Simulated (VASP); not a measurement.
The cell holds one Sn (diamond) (100) slab, with vacuum along c, ions free to move until forces fall under 0.03 eV/Å, no reconstruction beyond this cell, dipole correction on.

Given:

```
Sn
1.0
    4.70613     0.00000     0.00000
    0.00000     4.70613     0.00000
    0.00000     0.00000    28.69576
Sn
8
Direct
  0.25000   0.50000   0.29626
  0.25000   0.00000   0.35542
  0.75000   0.00000   0.41331
  0.75000   0.50000   0.47113
  0.25000   0.50000   0.52887
  0.25000   0.00000   0.58669
  0.75000   0.00000   0.64458
  0.75000   0.50000   0.70374
```

Method: PBE GGA, VASP's PBE PAW potentials (set 64) (plane waves; VASP 6.6.1). Settings: 400 eV cut-off, 6×6×1 Γ-centred mesh, first-order Methfessel-Paxton smearing of 0.10 eV, potentials Sn_d.

Slab and bulk use different k-meshes, so the surface energy is good to a few per cent at best. Unless said otherwise, spin-orbit coupling is left out, though it shifts the bands of the heavy elements here.

Predict its surface energy, work function, band gap (on the k-mesh).

* **surface energy**: 0.88 J/m^2
* **work function**: 4.54 eV
* **band gap (on the k-mesh)**: none (metal, semimetal or under 0.01 eV)

The cell is a thin slab with vacuum, built from Sn (diamond, grey tin, stable below 13 °C): (100) face.
